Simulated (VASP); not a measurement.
A run of VASP 6.6.1:

The input INCAR:

```
PREC     = Accurate       # precision mode
ENCUT    = 600            # plane-wave cutoff, eV
EDIFF    = 1E-6           # SCF threshold, eV
ISMEAR   = 0              # smearing method
SIGMA    = 0.1            # smearing width, eV
LREAL    = False          # projectors in reciprocal space
LASPH    = True           # aspherical terms in the spheres
NELM     = 60             # most SCF steps
ALGO     = Normal         # electronic algorithm
ISIF     = 3              # what is computed and relaxed
LWAVE    = False          # write WAVECAR
LCHARG   = False          # write CHGCAR
GGA      = PE             # functional
IBRION   = 2              # ionic algorithm
NSW      = 90             # ionic steps
EDIFFG   = -0.04          # ionic threshold
```

File KPOINTS:

```
regular mesh
0
Gamma
  6 6 4
```

POSCAR

```
Si
1.0
    4.1306243800      0.0000000000      0.0000000000
   -2.0653121900      3.5772256500      0.0000000000
    0.0000000000      0.0000000000      4.2509740800
Si
2
Direct
    0.0000000000      0.0000000000      0.2542152500
    0.0000000000      0.0000000000      0.7457847500
```

Potentials or basis: VASP PAW PBE potentials, release 64 (Si).

Run with:

```sh
$ cat potpaw_PBE.64/Si/POTCAR > POTCAR
$ mpirun -np 1 vasp_std > vasp.out
```

Hardware: 1 thread of Intel(R) Xeon(R) 6975P-C (Granite Rapids), on a shared host.

Task: Estimate the wall time of this run.

Result: Wall time 120 s on 1 thread of Intel(R) Xeon(R) 6975P-C (Granite Rapids) (shared host), peak memory 0.21 GiB. Counts: scf iterations 298, k points 21, ion steps 51.
